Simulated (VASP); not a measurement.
Consider the following.

```
Be2C
1.0
    0.00000     2.16121     2.12345
    2.16172     0.00000     2.12345
    2.16172     2.16121     0.00000
Be C
2 1
Cartesian
  1.08086   1.08060   1.06172
  3.24259   3.24181   3.18517
  0.02092   0.00000   0.00000
```

Method: PBE GGA, VASP's PBE PAW potentials (set 64) (plane waves; VASP). Run with 520 eV cut-off, 8×8×8 Γ-centred mesh, Gaussian smearing of 0.050 eV, potentials Be C.

**Question.** Give the stress tensor in GPa (positive for a compressed cell).

**Answer.** 
```
 1.59   0.00   0.00
 0.00   1.72   0.00
 0.00   0.00  11.72
```
The pressure is its mean diagonal, 5.01 GPa.

The compound is Be2C in the antifluorite structure. The cell was not relaxed at this level, atoms are displaced from their ideal sites.
